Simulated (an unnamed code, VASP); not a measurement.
# Cross-check of NiGeSe2S2 (1T-GeSe2 under 1T-NiS2, AC) between VASP and the unnamed code, part 2 of 2

Aim: how closely do two programs agree when they are given the same cell, functional and k mesh? Of the first pair: The structure shown is the start of the unnamed-code relaxation below; VASP solves that cell, so the two are compared at the walk's first step.

VASP 6.6.1 and the unnamed code.

So far: Starting point; the unnamed code: relaxation, PBE with D3(BJ); VASP: single point, PBE with D3(BJ), start cell, pair 1.

## 3. VASP: single point, PBE with D3(BJ), start cell, pair 1 (continued)

Level of this step: PBE with D3(BJ), no spin polarisation; plane waves and PAW (Se, Ge_d, S, Ni) (VASP).

Numbers of over 12 decimals in the logs are rounded to 6 here.

Parts of OUTCAR (step 3):

```text
ion  position               nearest neighbor table
   1  0.667  0.333  0.417-   3 2.31   3 2.31   3 2.31
   2  0.333  0.667  0.473-   3 2.31   3 2.31   3 2.31
   3  0.000  0.000  0.445-   1 2.31   1 2.31   1 2.31   2 2.31   2 2.31   2 2.31
   4  0.333  0.667  0.539-   6 2.17   6 2.17   6 2.17
   5  0.000  0.000  0.583-   6 2.17   6 2.17   6 2.17
   6  0.667  0.333  0.561-   4 2.17   4 2.17   5 2.17   5 2.17   5 2.17   4 2.17

  LATTYP: Found a hexagonal cell.
 ALAT       =     3.3193700000
 C/A-ratio  =    13.9735419673

 Subroutine GETGRP returns: Found  6 space group operations
 (whereof  6 operations were pure point group operations)

The static configuration has the point symmetry C_3v.

 Found     19 irreducible k-points:

   k-points           NKPTS =     19   k-points in BZ     NKDIM =     19   number of bands    NBANDS=     30

   dimension x,y,z NGX =    28 NGY =   28 NGZ =  350
   dimension x,y,z NGXF=    56 NGYF=   56 NGZF=  700

   ENCUT  =  520.0 eV  38.22 Ry    6.18 a.u.   6.17  6.17 86.24*2*pi/ulx,y,z

   NELECT =      48.0000    total number of electrons

 k-points in reciprocal lattice and weights: Automatic mesh
   0.00000000  0.00000000  0.00000000       0.007
   0.08333333  0.00000000  0.00000000       0.042
   0.16666667  0.00000000  0.00000000       0.042
   0.25000000  0.00000000  0.00000000       0.042
   0.33333333  0.00000000  0.00000000       0.042
   0.41666667  0.00000000  0.00000000       0.042
   0.50000000  0.00000000  0.00000000       0.021
   0.08333333  0.08333333  0.00000000       0.042
   0.16666667  0.08333333  0.00000000       0.083
[...]
0.33333333  0.25000000  0.00000000       0.083
   0.33333333  0.33333333  0.00000000       0.014

 dipolmoment           0.000000      0.000000      0.004242 electrons x Angstroem

 average (electrostatic) potential at core
       1 -60.8446       2 -60.9382       3 -82.5193       4 -94.9479       5 -94.8135
       6 -95.2793

 E-fermi :  -2.4648

 k-point     1 :       0.0000    0.0000    0.0000
  band No.  band energies     occupation
    ...
     20      -3.2698      2.00000
     21      -3.2698      2.00000
     22      -3.1497      2.00000
     23      -3.1497      2.00000
     24      -2.9865      1.99994
     25      -0.9833      0.00000
     26      -0.9833      0.00000
     27       0.1859      0.00000
     28       0.8218      0.00000
     29       1.8788      0.00000
    ...

 k-point     2 :       0.0833    0.0000    0.0000
  band No.  band energies     occupation
    ...
     20      -3.6623      2.00000
     21      -3.4586      2.00000
     22      -3.3490      2.00000
     23      -2.8816      1.99952
     24      -2.8320      1.99871
     25      -1.3043      0.00000
     26      -1.0087      0.00000
     27       0.6569      0.00000
     28       1.3677      0.00000
     29       1.9658      0.00000
    ...

 k-point     3 :       0.1667    0.0000    0.0000
  band No.  band energies     occupation
    ...
     20      -4.4490      2.00000
     21      -3.7053      2.00000
     22      -3.6879      2.00000
     23      -2.7621      1.99478
     24      -2.5523      1.70427
     25      -1.9910      0.00015
     26      -1.0289      0.00000
     27       0.0228      0.00000
     28       2.0892      0.00000
     29       2.7058      0.00000
    ...

 Edisp (eV)   -2.01576

  Total      17.10658    17.10659    18.68760     0.00000    -0.00000     0.00000
  in kB      61.92553    61.92554    67.64878     0.00000    -0.00000     0.00000
  external pressure =       63.83 kB  Pullay stress =        0.00 kB

  energy-cutoff  :      520.00
  volume of cell :      442.59
      direct lattice vectors                 reciprocal lattice vectors
     3.319370000  0.000000000  0.000000000     0.301261986  0.173933674  0.000000000
    -1.659685000  2.874659000  0.000000000     0.000000000  0.347867347  0.000000000
     0.000000000  0.000000000 46.383356000     0.000000000  0.000000000  0.021559458

 POSITION                                       TOTAL-FORCE (eV/Angst)
 -----------------------------------------------------------------------------------
      1.65968      0.95822     19.35000         0.000000      0.000000     -5.108858
      0.00000      1.91644     21.94594        -0.000000      0.000000      4.865204
      0.00000      0.00000     20.64797         0.000000      0.000000     -0.125858
      0.00000      1.91644     24.99594        -0.000000     -0.000000     -1.607247
      0.00000      0.00000     27.03336         0.000000      0.000000      2.104906
      1.65968      0.95822     26.01465         0.000000      0.000000     -0.128148
 -----------------------------------------------------------------------------------
    total drift:                                0.000001      0.000131     -0.000356

  FREE ENERGIE OF THE ION-ELECTRON SYSTEM (eV)
  ---------------------------------------------------
  free  energy   TOTEN  =       -25.6751724266 eV

  energy  without entropy=      -25.6634781048  energy(sigma->0) =      -25.66932527

 vacuum level on the upper side and lower side of the slab         2.800         2.721

 total charge
# of ion       s       p       d       tot
------------------------------------------
    1        1.485   2.493   0.074   4.053
    2        1.489   2.492   0.078   4.058
    3        1.066   1.379  10.305  12.750
    4        1.384   2.295   0.000   3.679
    5        1.371   2.307   0.000   3.678
    6        0.544   0.832   8.406   9.782
--------------------------------------------------
tot          7.338  11.798  18.863  37.999

[... 3 further parts left out ...]
```

This run has no spin polarisation, so a moment on Ni, if there is one, isn't seen.

## 4. Differences

Known differences besides the potentials themselves: the unnamed code cuts the interaction across the vacuum, VASP repeats the sheet with a dipole correction (LDIPOL); the data sets hold 76 valence electrons in the unnamed code (on its default PAW (the set named soft_2) files) and 48 in VASP; the cutoff is 420 eV in the unnamed code and 520 eV in VASP. Total energies have different zeros and are not compared.

Forces (eV/Å; atoms numbered as in POSCAR):

```csv
atom,"unnamed code x, y, z","VASP x, y, z"
Se1,"0.000, 0.000, -5.061","0.000, 0.000, -5.109"
Se2,"0.000, 0.000, 4.807","0.000, 0.000, 4.865"
Ge3,"0.000, 0.000, -0.124","0.000, 0.000, -0.126"
S4,"0.000, 0.000, -1.647","0.000, 0.000, -1.607"
S5,"0.000, 0.000, 2.154","0.000, 0.000, 2.105"
Ni6,"0.000, 0.000, -0.129","0.000, 0.000, -0.128"
```

The forces differ by 23 meV/Å r.m.s., which is 1.3 % of the r.m.s. force of 1.777 eV/Å (both taken over all components). Where the cell holds vacuum, a pressure given here is an average over it and none of the material.

## 5. The unnamed code: relaxation, PBE with D3(BJ)

This run makes the geometry at which the two programs are then compared.

The structure compared here is the end of the unnamed-code relaxation.

This is the run of step 2 again, met here at its other cell.

## 6. VASP: single point, PBE with D3(BJ), relaxed cell, pair 2

The same cell, functional, mesh and smearing now go to VASP, with its own data sets.

INCAR

```
SYSTEM = NiGeSe2S2
PREC = Accurate
ENCUT = 520
EDIFF = 1E-06
NELM = 120
ISMEAR = -1
SIGMA = 0.05
LREAL = .FALSE.
ALGO = Normal
GGA = PE
IVDW = 12
NBANDS = 30
LASPH = .TRUE.
LORBIT = 11
LWAVE = .FALSE.
LCHARG = .FALSE.
ISIF = 2
LDIPOL = .TRUE.
IDIPOL = 3
DIPOL = 0.5 0.5 0.503
LVHAR = .TRUE.
GGA_COMPAT = .FALSE.
NELMDL = -8
KPAR = 2
```

POSCAR

```
NiGeSe2S2
1.0
    3.4562770387      0.0000000000      0.0000000000
   -1.7281385194      2.9932237181      0.0000000000
    0.0000000000      0.0000000000     46.3833555271
Se Ge S Ni
2 1 2 1
Direct
    0.6666666667      0.3333333333      0.4038510159
    0.3333333333      0.6666666667      0.4711311783
    0.0000000000      0.0000000000      0.4374783057
    0.3333333333      0.6666666667      0.5445112259
    0.0000000000      0.0000000000      0.5926124085
    0.6666666667      0.3333333333      0.5684782731
```

KPOINTS

```
Automatic mesh
0
Gamma
12 12 1
0 0 0
```

PAW data sets: Se, Ge_d, S and Ni (PBE family, release 64).

Command:

```console
> mpirun -np 2 vasp_std
```

Output:

```text
[... set-up lines as in an earlier step ...]
 entering main loop
       N       E                     dE             d eps       ncg     rms          rms(c)
DAV:   1     0.399649391608E+03    0.39965E+03   -0.18673E+04  1260   0.144E+03
DAV:   2     0.385023884783E+02   -0.36115E+03   -0.34924E+03  1436   0.308E+02
DAV:   3    -0.257935401958E+02   -0.64296E+02   -0.62132E+02  1506   0.141E+02
DAV:   4    -0.294010405302E+02   -0.36075E+01   -0.35229E+01  1350   0.391E+01
[...]
DAV:  41    -0.260184989722E+02   -0.19090E-05   -0.10924E-07   780   0.215E-03    0.750E-04
DAV:  42    -0.260185006283E+02   -0.16561E-05   -0.83887E-08   784   0.216E-03    0.610E-04
DAV:  43    -0.260185010417E+02   -0.41334E-06   -0.36726E-08   732   0.196E-03
   1 F= -.27729084E+02 E0= -.27724660E+02  d E =-.884760E-02
```

Parts of OUTCAR (step 6):

```text
 Edisp (eV)   -1.71058

  Total       0.02565     0.02565    -0.01080    -0.00000     0.00000     0.00000
  in kB       0.08565     0.08565    -0.03605    -0.00000     0.00000     0.00000
  external pressure =        0.05 kB  Pullay stress =        0.00 kB

 POSITION                                       TOTAL-FORCE (eV/Angst)
 -----------------------------------------------------------------------------------
      1.72814      0.99774     18.73197        -0.000000      0.000000     -0.021643
     -0.00000      1.99548     21.85264        -0.000000      0.000000      0.023570
      0.00000      0.00000     20.29171         0.000000      0.000000      0.001259
     -0.00000      1.99548     25.25626        -0.000000      0.000000      0.016289
      0.00000      0.00000     27.48735        -0.000000     -0.000000     -0.019010
      1.72814      0.99774     26.36793        -0.000000     -0.000000     -0.000467
 -----------------------------------------------------------------------------------
    total drift:                                0.000001      0.000000      0.000904

  FREE ENERGIE OF THE ION-ELECTRON SYSTEM (eV)
  ---------------------------------------------------
  free  energy   TOTEN  =       -27.7290835066 eV

  energy  without entropy=      -27.7202359093  energy(sigma->0) =      -27.72465971

[... 1 part as in an earlier step ...]

[... 2 further parts left out ...]
[key lines of the parts left out:]
E-fermi :  -2.8249
```

## 7. Comparison

What differs besides the data sets and the points named for the pairs above, as far as they apply: the data sets hold 76 valence electrons in the unnamed code (on its default PAW (the set named soft_2) files) and 48 in VASP. Total energies have different zeros and are not compared.

The largest component of a force difference here is 24 meV/Å. Where the cell holds vacuum, a pressure given here is an average over it and none of the material.

## 8. What came out

- r.m.s. force difference (single point, PBE with D3(BJ), start cell, pair 1): 1.3 % of the r.m.s. force
- r.m.s. force difference (single point, PBE with D3(BJ), relaxed cell, pair 2): 9.9 meV/Å

**Reading.** The r.m.s. force difference is 9.9 meV/Å (single point, PBE with D3(BJ), relaxed cell, pair 2), within the 12 meV/Å picked in this series as the mark of a large difference. The data sets hold unlike numbers of valence electrons (76 in the unnamed code and 48 in VASP), so part of the differences may come from the potentials. How closely two codes agree says nothing of how well the functional describes the real material.

[Lines on the potential files, build, host, timing and source positions are cut from VASP's logs without a mark.]

[Logs are printed without paths, hosts, clocks, repeated set-up lines and the standing remarks that a program may print on its own settings, such as how far it seeks lower states.]

[Hosts, paths, dates, database ids (printed as entryN), source tags and the programs' standing remarks are cut or masked in the printed files.]

[VASP runs that did not converge can be left out without a line of their own.]
